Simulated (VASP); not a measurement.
Energy against volume of TlCl (CsCl type). Calculation: revPBE GGA, VASP's PBE PAW potentials (set 64) (plane waves; VASP). Settings: 520 eV cut-off, 7×7×7 Γ-centred mesh, Gaussian smearing of 0.050 eV, potentials Tl_d Cl.

```tsv
V (Å³/atom)	E (eV/atom)
31.031	-2.76539
31.991	-2.76721
32.951	-2.76607
33.911	-2.76246
```

Fit these four points and predict the energy of the run at 30.072 Å³/atom.

A cubic in V^(−2/3), the third-order Birch-Murnaghan form, passes through the four points with V0 = 32.07 Å³/atom and B0 = 16 GPa, and gives -2.7600 eV/atom there. The run gave -2.7600 eV/atom, +0.0 meV/atom from the fit; all five points give B0 = 16 GPa.

The compound is TlCl in the CsCl type structure. It was relaxed first, which changed the volume by +13 %.
